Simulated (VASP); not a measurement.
These are rev-vdW-DF2, VASP's PBE PAW potentials (set 64) (plane waves; VASP 6.6.1) values and carry that method's errors.

A VASP calculation is set up with these files.

### POSCAR
```
TiN
2.1154380
  0.0000000000   1.0000000586   1.0000000586
  1.0000000586   0.0000000000   1.0000000586
  1.0000000586   1.0000000586   0.0000000000
Ti N
1 1
Cartesian
  0.0000000000   0.0000000000   0.0000000000
  1.0000000586   1.0000000586   1.0000000586
```

**INCAR**
```
PARAM2  =  0.7114
NELM  =  100   # most electronic steps
LMAXMIX  =  4
LORBIT  =  11
LCHARG  =  .FALSE.
ENCUT  =  520   # plane-wave cut-off (eV)
ISMEAR  =  0
ALGO  =  Normal   # blocked Davidson
LWAVE  =  .FALSE.
LREAL  =  .FALSE.   # projection in real space or not
LUSE_VDW  =  .TRUE.
GGA  =  MK
SYSTEM  =  TiN
PARAM1  =  0.1234568
ICHARG  =  11   # fixed density
AGGAC  =  0.0
PREC  =  Accurate
LASPH  =  .TRUE.   # aspherical one-centre terms
ZAB_VDW  =  -1.8867
EDIFF  =  1E-7   # SCF stop (eV)
SIGMA  =  0.05   # width (eV)
```

File KPOINTS:
```
k-points along high-symmetry lines
15
Line-mode
Reciprocal
  0.000000   0.000000   0.000000 ! GAMMA
  0.500000   0.000000   0.500000 ! X

  0.500000   0.000000   0.500000 ! X
  0.625000   0.250000   0.625000 ! U

  0.375000   0.375000   0.750000 ! K
  0.000000   0.000000   0.000000 ! GAMMA

  0.000000   0.000000   0.000000 ! GAMMA
  0.500000   0.500000   0.500000 ! L

  0.500000   0.500000   0.500000 ! L
  0.500000   0.250000   0.750000 ! W

  0.500000   0.250000   0.750000 ! W
  0.500000   0.000000   0.500000 ! X
```

POTCAR, in this order: Ti_sv N (PBE.64 set). Program: vasp_std. Read from the step before: CHGCAR.

Output of the run:

### OUTCAR
```
 ion  position               nearest neighbor table
   1  0.000  0.000  0.000-   2 2.12   2 2.12   2 2.12   2 2.12   2 2.12   2 2.12
   2  0.500  0.500  0.500-   1 2.12   1 2.12   1 2.12   1 2.12   1 2.12   1 2.12
  LATTYP: Found a face centered cubic cell.
 ALAT       =     4.2308762480
 Subroutine PRICEL returns:
 Original cell was already a primitive cell.
 Subroutine GETGRP returns: Found 48 space group operations
The static configuration has the point symmetry O_h .
The dynamic configuration has the point symmetry O_h .
 Subroutine INISYM returns: Found 48 space group operations
   k-points           NKPTS =     90   k-points in BZ     NKDIM =     90   number of bands    NBANDS=     12
   number of dos      NEDOS =    301   number of ions     NIONS =      2
   total plane-waves  NPLWV =  13824
   dimension x,y,z NGX =    24 NGY =   24 NGZ =   24
   dimension x,y,z NGXF=    48 NGYF=   48 NGZF=   48
   ions per type =               1   1
   PREC   = accura    normal or accurate (medium, high low for compatibility)
   ISTART =      0    job   : 0-new  1-cont  2-samecut
   ICHARG =     11    charge: 1-file 2-atom 10-const
   ISPIN  =      1    spin polarized calculation?
   LNONCOLLINEAR =      F non collinear calculations
   LSORBIT =      F    spin-orbit coupling
   INIWAV =      1    electr: 0-lowe 1-rand  2-diag
   ENCUT  =  520.0 eV  38.22 Ry    6.18 a.u.   5.56  5.56  5.56*2*pi/ulx,y,z
   NELM   =    100;   NELMIN=  2; NELMDL= -5     # of ELM steps
   EDIFF  = 0.1E-06   stopping-criterion for ELM
   LREAL  =      F    real-space projection
   NLSPLINE    = F    spline interpolate recip. space projectors
   LMAXMIX     =    4 max onsite mixed and CHGCAR
   VOSKOWN=      0    Vosko Wilk Nusair interpolation
   EDIFFG = 0.1E-05   stopping-criterion for IOM
   NSW    =      0    number of steps for IOM
   NBLOCK =      1;   KBLOCK =      1    inner block; outer block
   IBRION =     -1    ionic relax: 0-MD 1-quasi-New 2-CG
   NFREE  =      0    steps in history (QN), initial steepest desc. (CG)
   ISIF   =      2    stress and relaxation
   ISYM   =      2    0-nonsym 1-usesym 2-fastsym
   TEIN   =    0.0    initial temperature
   TEBEG  =    0.0;   TEEND  =   0.0 temperature during run
...
```

OSZICAR:
```
       N       E                     dE             d eps       ncg     rms          rms(c)
DAV:   1     0.140234994169E+03    0.14023E+03   -0.90641E+03  2160   0.172E+03
DAV:   2    -0.253294134071E+01   -0.14277E+03   -0.13643E+03  2284   0.411E+02
DAV:   3    -0.135584209289E+02   -0.11025E+02   -0.10320E+02  3084   0.107E+02
DAV:   4    -0.139574161901E+02   -0.39900E+00   -0.39201E+00  2692   0.173E+01
DAV:   5    -0.139716582686E+02   -0.14242E-01   -0.14179E-01  3016   0.296E+00
DAV:   6    -0.139719084873E+02   -0.25022E-03   -0.25017E-03  2644   0.338E-01
DAV:   7    -0.139719136469E+02   -0.51596E-05   -0.51600E-05  3120   0.383E-02
DAV:   8    -0.139719136856E+02   -0.38714E-07   -0.39550E-07  2220   0.391E-03
   1 F= -.13971914E+02 E0= -.13970247E+02  d E =-.333305E-02
```

File OUTCAR:
```
 val. band max:       10.8130613051   @ k =   0.0268   0.0268   0.0536

 cond. band min:      10.8351036269   @ k =   0.0357   0.0357   0.0357



 k-point     1 :       0.0000    0.0000    0.0000
  band No.  band energies     occupation
      1     -46.2458      2.00000
      2     -22.3375      2.00000
      3     -22.3375      2.00000
      4     -22.3375      2.00000
      5      -5.6089      2.00000
      6       9.3857      2.00000
      7       9.3857      2.00000
      8       9.3857      2.00000
      9      10.7913      1.51997
     10      10.7913      1.51997
     11      10.7913      1.51997
     12      12.0069      0.00000

 k-point     2 :       0.0357    0.0000    0.0357
  band No.  band energies     occupation
      1     -46.2441      2.00000
      2     -22.3459      2.00000
      3     -22.3402      2.00000
      4     -22.3402      2.00000
      5      -5.5753      2.00000
      6       9.0730      2.00000
      7       9.2817      2.00000
      8       9.2817      2.00000
      9      10.7518      1.93200
     10      10.9327      0.00099
     11      10.9327      0.00099
     12      12.0192      0.00000

 k-point     3 :       0.0714    0.0000    0.0714
  band No.  band energies     occupation
      1     -46.2392      2.00000
      2     -22.3702      2.00000
      3     -22.3480      2.00000
      4     -22.3480      2.00000
      5      -5.4777      2.00000
      6       8.3930      2.00000
      7       9.0540      2.00000
      8       9.0540      2.00000
      9      10.6370      2.00000
     10      11.2693      0.00000
     11      11.2693      0.00000
     12      12.0555      0.00000

 k-point     4 :       0.1071    0.0000    0.1071
  band No.  band energies     occupation
      1     -46.2311      2.00000
      2     -22.4085      2.00000
      3     -22.3606      2.00000
      4     -22.3606      2.00000
      5      -5.3245      2.00000
      6       7.6251      2.00000
      7       8.8057      2.00000
...
```

The density is held fixed in this step, so its total energy and stress have no physical meaning.

The compound is TiN in the rock salt structure. It was relaxed first. The electron count is odd and the run is not spin-polarised, which forces a metal.
